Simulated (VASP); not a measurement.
# NbS2F (Cmmm) in VASP: single point with PBE

Aim: the single point of NbS2F with PBE.

Program: VASP 6.6.1. These are calculated values, not measurements. Logs are shortened: lines on timing, memory, paths and dates and some standing lists are left out, and cuts for length are marked.

## Step 1: The cell of the first run

Symmetry: Cmmm, No. 65, orthorhombic system. Conventional cell: a = 6.339 Å, b = 7.106 Å, c = 4.108 Å, α = 90.00°, β = 90.00°, γ = 90.00°. Nb (site symmetry mmm) has 2 F at 2.05 Å and 4 S at 2.38 Å within 2.7 Å. S (site symmetry 2/m) has 2 Nb at 2.38 Å and 4 F at 3.14 Å and 2 S at 3.17 Å within 3.2 Å. F (site symmetry mmm) has 2 Nb at 2.05 Å within 2.7 Å.

The cell was generated, and may not be a known phase.

## Step 2: Single point, PBE

File INCAR:

```
SYSTEM = NbS2F
PREC     = Accurate       ! precision mode
ENCUT    = 600            ! plane-wave cutoff, eV
EDIFF    = 1E-6           ! SCF threshold, eV
ISMEAR   = 0              ! smearing method
SIGMA    = 0.15           ! smearing width, eV
LREAL    = .False.        ! projectors in reciprocal space
LASPH    = .True.         ! aspherical terms in the spheres
NELM     = 120            ! most SCF steps
ALGO     = Normal         ! electronic algorithm
ISIF     = 2              ! what is computed and relaxed
LWAVE    = .False.        ! write WAVECAR
LCHARG   = .False.        ! write CHGCAR
GGA      = PE             ! functional
NBANDS   = 24             ! bands
GGA_COMPAT= .False.
```

File KPOINTS:

```
regular mesh
0
Gamma
  4 4 3
  0 0 0
```

File POSCAR:

```
NbS2F
1.0
    3.1695774524     -3.5529324175      0.0000000000
    3.1695774524      3.5529324175      0.0000000000
    0.0000000000      0.0000000000      4.1079809964
Nb S F
1 2 1
Direct
    0.5000000000      0.5000000000      0.5000000000
    0.0000000000      0.5000000000      0.5000000000
    0.5000000000      0.0000000000      0.5000000000
    0.5000000000      0.5000000000      0.0000000000
```

Potentials or basis: VASP PAW PBE potentials, release 64 (Nb_sv, S, F).

Launch:

```
> cat potpaw_PBE.64/Nb_sv/POTCAR potpaw_PBE.64/S/POTCAR potpaw_PBE.64/F/POTCAR > POTCAR
> mpirun -np 1 vasp_std > vasp.out
```

OUTCAR:

```text
SYSTEM = NbS2F
   PREC = Accurate
   ENCUT = 600
   EDIFF = 1E-6
   ISMEAR = 0
   LREAL = .False.
   LASPH = .True.
   NELM = 120
   ISIF = 2
   GGA = PE

 ion  position               nearest neighbor table
   1  0.500  0.500  0.500-   4 2.05   4 2.05   2 2.38   3 2.38   3 2.38   2 2.38
   2  0.000  0.500  0.500-   1 2.38   1 2.38
   3  0.500  0.000  0.500-   1 2.38   1 2.38
   4  0.500  0.500  0.000-   1 2.05   1 2.05

  LATTYP: Found a base centered orthorhombic cell.
 ALAT       =     6.3391549048
 B/A-ratio  =     1.1209482875
 C/A-ratio  =     0.6480329094

  Lattice vectors:

 A1 = (   3.1695774524,  -3.5529324175,   0.0000000000)
 A2 = (   3.1695774524,   3.5529324175,   0.0000000000)
 A3 = (   0.0000000000,   0.0000000000,   4.1079809964)

Analysis of symmetry for initial positions (statically):
=====================================================================
 Subroutine PRICEL returns:
 Original cell was already a primitive cell.

 Routine SETGRP: Setting up the symmetry group for a
 base centered orthorhombic supercell.

 Subroutine GETGRP returns: Found  8 space group operations
 (whereof  8 operations were pure point group operations)
 out of a pool of  8 trial point group operations.

The static configuration has the point symmetry D_2h.

Analysis of symmetry for dynamics (positions and initial velocities):
=====================================================================
 Subroutine PRICEL returns:
 Original cell was already a primitive cell.

 Routine SETGRP: Setting up the symmetry group for a
 base centered orthorhombic supercell.

 Subroutine GETGRP returns: Found  8 space group operations
 (whereof  8 operations were pure point group operations)
 out of a pool of  8 trial point group operations.

The dynamic configuration has the point symmetry D_2h.

 Subroutine INISYM returns: Found  8 space group operations
 (whereof  8 operations are pure point group operations),
 and found     1 'primitive' translations

----------------------------------------------------------------------------------------

                                     Primitive cell

  volume of cell :      92.5224

  direct lattice vectors                    reciprocal lattice vectors
     3.169577452 -3.552932418  0.000000000     0.157749734 -0.140728824  0.000000000
     3.169577452  3.552932418  0.000000000     0.157749734  0.140728824  0.000000000
     0.000000000  0.000000000  4.107980996     0.000000000  0.000000000  0.243428585

  length of vectors
     4.761255086  4.761255086  4.107980996     0.211399102  0.211399102  0.243428585

  position of ions in fractional coordinates (direct lattice)
     0.500000000  0.500000000  0.500000000
     0.000000000  0.500000000  0.500000000
     0.500000000  0.000000000  0.500000000
     0.500000000  0.500000000  0.000000000

  ion indices of the primitive-cell ions
   primitive index   ion index
                 1           1
                 2           2
                 3           3
                 4           4

----------------------------------------------------------------------------------------

 KPOINTS: regular mesh

Automatic generation of k-mesh.
 Grid dimensions read from file:
 generate k-points for:    4    4    3

 Generating k-lattice:

  Cartesian coordinates                     Fractional coordinates (reciprocal lattice)
     0.039437433 -0.035182206  0.000000000     0.250000000  0.000000000  0.000000000
     0.039437433  0.035182206  0.000000000     0.000000000  0.250000000  0.000000000
     0.000000000  0.000000000  0.081142862     0.000000000  0.000000000  0.333333333

  Length of vectors
     0.052849776  0.052849776  0.081142862

  Shift w.r.t. Gamma in fractional coordinates (k-lattice)
     0.000000000  0.000000000  0.000000000

 Subroutine IBZKPT returns following result:
 ===========================================

 Found     14 irreducible k-points:

 Following reciprocal coordinates:
            Coordinates               Weight
  0.000000  0.000000  0.000000      1.000000
  0.250000  0.000000  0.000000      4.000000
  0.500000  0.000000  0.000000      2.000000
  0.250000  0.250000  0.000000      2.000000
  0.500000  0.250000  0.000000      4.000000
 -0.250000  0.250000  0.000000      2.000000
  0.500000  0.500000  0.000000      1.000000
  0.000000  0.000000  0.333333      2.000000
  0.250000  0.000000  0.333333      8.000000
  0.500000  0.000000  0.333333      4.000000
  0.250000  0.250000  0.333333      4.000000
  0.500000  0.250000  0.333333      8.000000
 -0.250000  0.250000  0.333333      4.000000
  0.500000  0.500000  0.333333      2.000000
   k-points           NKPTS =     14   k-points in BZ     NKDIM =     14   number of bands    NBANDS=     24
   number of dos      NEDOS =    301   number of ions     NIONS =      4
   total plane-waves  NPLWV =  57600
   dimension x,y,z NGX =    40 NGY =   40 NGZ =   36
   dimension x,y,z NGXF=    80 NGYF=   80 NGZF=   72
   ions per type =               1   2   1
   NGX,Y,Z   is equivalent  to a cutoff of  13.97, 13.97, 14.57 a.u.
   NGXF,Y,Z  is equivalent  to a cutoff of  27.93, 27.93, 29.14 a.u.
 SYSTEM =  NbS2F
   PREC   = accura    normal or accurate (medium, high low for compatibility)
   ISTART =      0    job   : 0-new  1-cont  2-samecut
   ICHARG =      2    charge: 1-file 2-atom 10-const
   ISPIN  =      1    spin polarized calculation?
   LNONCOLLINEAR =      F non collinear calculations
   LSORBIT =      F    spin-orbit coupling
   LASPH  =      T    aspherical Exc in radial PAW
   ENCUT  =  600.0 eV  44.10 Ry    6.64 a.u.   9.51  9.51  8.20*2*pi/ulx,y,z
   NELM   =    120;   NELMIN=  2; NELMDL= -5     # of ELM steps
   EDIFF  = 0.1E-05   stopping-criterion for ELM
   LREAL  =      F    real-space projection
   EDIFFG = 0.1E-04   stopping-criterion for IOM
   NSW    =      0    number of steps for IOM
   IBRION =     -1    ionic relax: 0-MD 1-quasi-New 2-CG
   NFREE  =      0    steps in history (QN), initial steepest desc. (CG)
   ISIF   =      2    stress and relaxation
   ISYM   =      2    0-nonsym 1-usesym 2-fastsym
   POTIM  = 0.5000    time-step for ionic-motion
   TEBEG  =    0.0;   TEEND  =   0.0 temperature during run
   PSTRESS=    0.0 pullay stress
   NELECT =      32.0000    total number of electrons
   NUPDOWN=      -1.0000    fix difference up-down
   EMIN   =  10.00;   EMAX   =-10.00  energy-range for DOS
   EFERMI =   0.00;   METHOD = LEGACY
   ISMEAR =     0;   SIGMA  =   0.15  broadening in eV -4-tet -1-fermi 0-gaus
   EFERMI_NEDOS =   21; number of points for ismear=-14 and -15
   IALGO  =     38    algorithm
   IMIX   =      4    mixing-type and parameters
     AMIX     =   0.40;   BMIX     =  1.00
     AMIX_MAG =   1.60;   BMIX_MAG =  1.00
  volume/ion in A,a.u.               =      23.13       156.09
  Fermi-wavevector in a.u.,A,eV,Ry     =   1.149148  2.171575 17.967048  1.320541
  Thomas-Fermi vector in A             =   2.285819
   LORBIT       =      0    0 simple, 1 ext, 2 COOP (PROOUT), +10 PAW based schemes
   GGA     = PE    functional components
   LHFCALC =     F    Hartree Fock is set to
   AEXX    =    0.0000 exact exchange contribution
   IVDW    =     0    specifies the selected vdW correction
   LEPSILON=     F    determine dielectric tensor
   LRPA    =     F    only Hartree local field effects (RPA)
 non-spin polarized calculation
 Gauss-broadening in eV      SIGMA  =   0.15
  energy-cutoff  :      600.00
  volume of cell :       92.52
 maximum number of plane-waves:      3103
 NGX is ok and might be reduce to    40
   NGX = 19   NGY = 19   NGZ = 17

 number of electron      32.0000007 magnetization

 Free energy of the ion-electron system (eV)
  ---------------------------------------------------
  ext. energy  EPLUGINS =         0.00000000
  ---------------------------------------------------
  free energy    TOTEN  =       -25.35567376 eV

  energy without entropy =      -25.33656111  energy(sigma->0) =      -25.34611744

 E-fermi :   2.6799     XC(G=0):  -8.5234

 val. band max:        2.5802271560   @ k =   0.0000   0.0000   0.0000
 cond. band min:       2.6916679678   @ k =  -0.2500   0.2500   0.0000
 fundamental gap:      0.1114408118
 Fermi energy:         2.6798756404

 k-point     1 :       0.0000    0.0000    0.0000
  band No.  band energies     occupation
      1     -53.4316      2.00000
      2     -29.6520      2.00000
      3     -29.4293      2.00000
      4     -29.3957      2.00000
      5     -22.1210      2.00000
      6     -10.1764      2.00000
[... 16 lines left out ...]
     23       9.2675      0.00000
     24      11.0923      0.00000

 k-point     2 :       0.2500    0.0000    0.0000
  band No.  band energies     occupation
      1     -53.4314      2.00000
      2     -29.6518      2.00000
      3     -29.4341      2.00000
      4     -29.3987      2.00000
      5     -22.1204      2.00000
      6      -9.9436      2.00000
[... 16 lines left out ...]
     23      10.1354      0.00000
     24      11.5216      0.00000

 k-point     3 :       0.5000    0.0000    0.0000
  band No.  band energies     occupation
      1     -53.4313      2.00000
      2     -29.6517      2.00000
      3     -29.4399      2.00000
      4     -29.4008      2.00000
      5     -22.1198      2.00000
      6      -9.7191      2.00000
[... 16 lines left out ...]
     23      10.4086      0.00000
     24      11.6443      0.00000
[... 244 lines left out ...]
 k-point    13 :      -0.2500    0.2500    0.3333
  band No.  band energies     occupation
      1     -53.4294      2.00000
      2     -29.8406      2.00000
      3     -29.4355      2.00000
      4     -29.4000      2.00000
      5     -21.5691      2.00000
      6      -9.6680      2.00000
[... 16 lines left out ...]
     23      10.8139      0.00000
     24      11.3551      0.00000

 k-point    14 :       0.5000    0.5000    0.3333
  band No.  band energies     occupation
      1     -53.4291      2.00000
      2     -29.8401      2.00000
      3     -29.4442      2.00000
      4     -29.4068      2.00000
      5     -21.5683      2.00000
      6      -9.1289      2.00000
[... 16 lines left out ...]
     23      10.8529      0.00000
     24      10.8871      0.00000

------------------------ aborting loop because EDIFF is reached ----------------------------------------

  FORCE on cell =-STRESS in cart. coord.  units (eV):
  Direction    XX          YY          ZZ          XY          YZ          ZX
  --------------------------------------------------------------------------------------
  -------------------------------------------------------------------------------------
  Total        0.0939193     -0.2965913     -0.0634496      0.0000000      0.0000000      0.0000000
  in kB        1.6263675     -5.1359665     -1.0987337      0.0000000      0.0000000      0.0000000
  external PRESSURE =      -1.5361109 kB  Pullay stress =       0.0000000 kB

 VOLUME and BASIS-vectors are now :
 -----------------------------------------------------------------------------
  energy-cutoff  :      600.00
  volume of cell :       92.52
      direct lattice vectors                 reciprocal lattice vectors
     3.169577452 -3.552932418  0.000000000     0.157749734 -0.140728824  0.000000000
     3.169577452  3.552932418  0.000000000     0.157749734  0.140728824  0.000000000
     0.000000000  0.000000000  4.107980996     0.000000000  0.000000000  0.243428585

 POSITION                                       TOTAL-FORCE (eV/Angst)
 -----------------------------------------------------------------------------------
      3.16958      0.00000      2.05399        -0.000000      0.000000      0.000000
      1.58479      1.77647      2.05399        -0.000000     -0.000000      0.000000
      1.58479     -1.77647      2.05399         0.000000     -0.000000      0.000000
      3.16958      0.00000      0.00000         0.000000     -0.000000      0.000000
 -----------------------------------------------------------------------------------
    total drift:                               -0.000000     -0.000000     -0.000000

  FREE ENERGIE OF THE ION-ELECTRON SYSTEM (eV)
  ---------------------------------------------------
  free  energy   TOTEN  =       -25.3556737597 eV

  energy  without entropy=      -25.3365611106  energy(sigma->0) =      -25.34611744
```

It took 37 s on 1 thread of Intel Xeon 8481C, shared host; peak memory 0.25 GiB.

Results:

```yaml
Free_energy: -25.3557 eV
Pressure: -0.2 GPa
Band_gap_on_the_k_mesh: zero (bands 16 and 17 overlap by 0.92 eV)
```

Stress tensor (GPa, compression positive):
```
 0.16  0.00  0.00
 0.00 -0.51  0.00
 0.00  0.00 -0.11
```

Caveat: the k points lie up to 0.51 Å⁻¹ apart, too coarse for converged energies and pressures of a metal.

The gap in the log of VASP goes by the Fermi energy; the results here count the filled bands.